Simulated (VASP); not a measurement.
Calculation: r2SCAN meta-GGA, VASP's PBE PAW potentials (set 64) (plane waves; VASP).

Input for VASP

INCAR:
```
ALGO = Normal
EDIFF = 1E-6
EDIFFG = -0.02
ENCUT = 520
IBRION = 2
ISIF = 3
ISMEAR = 1
LASPH = T
LCHARG = F
LMIXTAU = T
LREAL = F
LWAVE = F
METAGGA = R2SCAN
NELM = 100
NSW = 60
PREC = Accurate
SIGMA = 0.1
SYSTEM = C
```

File POSCAR:
```
C
1.0
  1.2290554818  -2.1287860478   0.0000000000
  1.2290554818   2.1287860478   0.0000000000
  0.0000000000   0.0000000000   6.9370345492
C
4
Cartesian
  0.0000000000   0.0000000000   1.7342586373
  0.0000000000   0.0000000000   5.2027759119
  1.2290554818   0.7095967685   1.7342586373
  1.2290554818  -0.7095967685   5.2027759119
```

KPOINTS:
```
Automatic mesh
0
Gamma
13 13 4
0 0 0
```

POTCAR, in this order: C (PBE.64 set). Program: vasp_std.

The resulting files:

### OSZICAR
```
       N       E                     dE             d eps       ncg     rms          rms(c)
DAV:   1     0.442438065171E+02    0.44244E+02   -0.84022E+03  1520   0.125E+03
DAV:   2    -0.414858752300E+02   -0.85730E+02   -0.78095E+02  2180   0.235E+02
DAV:   3    -0.454771544834E+02   -0.39913E+01   -0.39580E+01  1928   0.502E+01
DAV:   4    -0.455266089736E+02   -0.49454E-01   -0.49416E-01  1868   0.632E+00
DAV:   5    -0.455276712458E+02   -0.10623E-02   -0.10619E-02  1884   0.906E-01    0.827E+00
DAV:   6    -0.416072550263E+02    0.39204E+01   -0.20470E+00  1724   0.107E+01    0.604E+00
DAV:   7    -0.379540369654E+02    0.36532E+01   -0.34716E-01  1740   0.647E+00    0.132E+00
DAV:   8    -0.394814545811E+02   -0.15274E+01   -0.11580E+00  1640   0.895E+00    0.137E+00
DAV:   9    -0.403028532098E+02   -0.82140E+00   -0.12211E-01  1768   0.332E+00    0.740E-01
DAV:  10    -0.401152139879E+02    0.18764E+00   -0.15673E-02  1632   0.151E+00    0.616E-01
DAV:  11    -0.395221217611E+02    0.59309E+00   -0.21246E-01  1608   0.460E+00    0.211E-01
DAV:  12    -0.397233431481E+02   -0.20122E+00   -0.42566E-02  1556   0.244E+00    0.154E-01
DAV:  13    -0.397233492923E+02   -0.61442E-05   -0.27072E-04  1980   0.153E-01    0.147E-01
DAV:  14    -0.397519418393E+02   -0.28593E-01   -0.72269E-03  1532   0.104E+00    0.190E-01
DAV:  15    -0.397500801623E+02    0.18617E-02   -0.29368E-04  1852   0.195E-01    0.399E-02
DAV:  16    -0.397545463186E+02   -0.44662E-02   -0.14509E-03  1584   0.513E-01    0.270E-01
DAV:  17    -0.397546006154E+02   -0.54297E-04   -0.18223E-04  1596   0.158E-01    0.248E-01
DAV:  18    -0.397547454196E+02   -0.14480E-03   -0.48936E-05  1676   0.845E-02    0.205E-01
DAV:  19    -0.397548411409E+02   -0.95721E-04   -0.36152E-05  1676   0.731E-02    0.447E-02
DAV:  20    -0.397548498037E+02   -0.86627E-05   -0.30891E-06  1808   0.203E-02    0.431E-02
DAV:  21    -0.397548529058E+02   -0.31021E-05   -0.14343E-06  1600   0.131E-02    0.159E-02
DAV:  22    -0.397548550215E+02   -0.21157E-05   -0.95350E-07  1232   0.112E-02    0.363E-03
DAV:  23    -0.397548550943E+02   -0.72802E-07   -0.34920E-07  1092   0.544E-03
   1 F= -.39754855E+02 E0= -.39754893E+02  d E =-.397549E+02
       N       E                     dE             d eps       ncg     rms          rms(c)
DAV:   1    -0.397552010966E+02   -0.34608E-03   -0.11913E-02  1520   0.941E-01    0.652E-02
DAV:   2    -0.397549870452E+02    0.21405E-03   -0.27018E-04  1728   0.134E-01    0.392E-02
DAV:   3    -0.397548893644E+02    0.97681E-04   -0.29836E-04  1740   0.135E-01    0.801E-03
DAV:   4    -0.397549232946E+02   -0.33930E-04   -0.28882E-05  1624   0.651E-02    0.618E-03
DAV:   5    -0.397549002425E+02    0.23052E-04   -0.27039E-05  1588   0.662E-02    0.380E-03
DAV:   6    -0.397549371569E+02   -0.36914E-04   -0.10766E-05  1544   0.401E-02    0.893E-04
DAV:   7    -0.397549370704E+02    0.86520E-07   -0.10071E-07  1264   0.403E-03
   2 F= -.39754937E+02 E0= -.39754975E+02  d E =-.819761E-04
       N       E                     dE             d eps       ncg     rms          rms(c)
DAV:   1    -0.397549374811E+02   -0.32415E-06   -0.69993E-06  1584   0.229E-02    0.168E-03
DAV:   2    -0.397549372032E+02    0.27789E-06   -0.18648E-07  1008   0.481E-03
   3 F= -.39754937E+02 E0= -.39754975E+02  d E =-.821089E-04
       N       E                     dE             d eps       ncg     rms          rms(c)
DAV:   1    -0.397550525548E+02   -0.11507E-03   -0.22573E-03  1528   0.396E-01    0.311E-02
DAV:   2    -0.397550205675E+02    0.31987E-04   -0.53307E-05  1572   0.601E-02    0.175E-02
DAV:   3    -0.397550018638E+02    0.18704E-04   -0.62347E-05  1760   0.552E-02    0.359E-03
DAV:   4    -0.397550032110E+02   -0.13473E-05   -0.23889E-06  1436   0.158E-02    0.172E-03
DAV:   5    -0.397550030209E+02    0.19011E-06   -0.29559E-07  1032   0.710E-03
   4 F= -.39755003E+02 E0= -.39755041E+02  d E =-.658177E-04
```

OUTCAR:
```
------------------------ aborting loop because EDIFF is reached ----------------------------------------
  FORCE on cell =-STRESS in cart. coord.  units (eV):
  Direction    XX          YY          ZZ          XY          YZ          ZX
  --------------------------------------------------------------------------------------
  Total        0.0787601      0.0787601      0.0747380     -0.0000000      0.0000000      0.0000000
  in kB        3.4726189      3.4726173      3.2952803     -0.0000000      0.0000000      0.0000000
  external PRESSURE =       3.4135055 kB  Pullay stress =       0.0000000 kB
  volume of cell :       36.34
      direct lattice vectors                 reciprocal lattice vectors
     1.228518644 -2.127856217  0.000000000     0.406994231 -0.234978283  0.000000000
     1.228518644  2.127856217  0.000000000     0.406994231  0.234978283 -0.000000000
     0.000000000  0.000000000  6.950336626     0.000000000  0.000000000  0.143877923
 POSITION                                       TOTAL-FORCE (eV/Angst)
 -----------------------------------------------------------------------------------
      2.45704      0.00000      1.73758         0.000000      0.000000     -0.000000
      1.22852     -2.12786      5.21275        -0.000000      0.000000     -0.000000
      1.22852      0.70929      1.73758         0.000000     -0.000000      0.000000
      1.22852     -0.70929      5.21275        -0.000000      0.000000      0.000000
 -----------------------------------------------------------------------------------
    total drift:                                0.000000     -0.000000      0.000000
  FREE ENERGIE OF THE ION-ELECTRON SYSTEM (eV)
  ---------------------------------------------------
  free  energy   TOTEN  =       -39.7550030209 eV

  energy  without entropy=      -39.7551172027  energy(sigma->0) =      -39.75504108

 reached required accuracy - stopping structural energy minimisation
```
(Selected blocks of OUTCAR.)

### CONTCAR
```
C
   1.00000000000000
     1.2285186435779003   -2.1278562173688691    0.0000000000000000
     1.2285186435779003    2.1278562173688691    0.0000000000000000
     0.0000000000000000    0.0000000000000000    6.9503366257512296
  C
     4
Direct
     1.0000000000000000    1.0000000000000000    0.2500000000000000
     1.0000000000000000    0.0000000000000000    0.7500000000000000
     0.3333330000000032    0.6666669999999968    0.2500000000000000
     0.6666669999999968    0.3333330000000032    0.7500000000000000
```

The compound is C in the graphite structure. This run relaxes it, without a dispersion correction. It stops with about 3.3 kbar still pushing the layers apart; as graphite is very soft along c, the final c of 6.95 Å isn't fully converged, though the stopping criterion is met. Symmetry was kept, so distortions that lower it aren't found. The start is the result of an earlier pass.
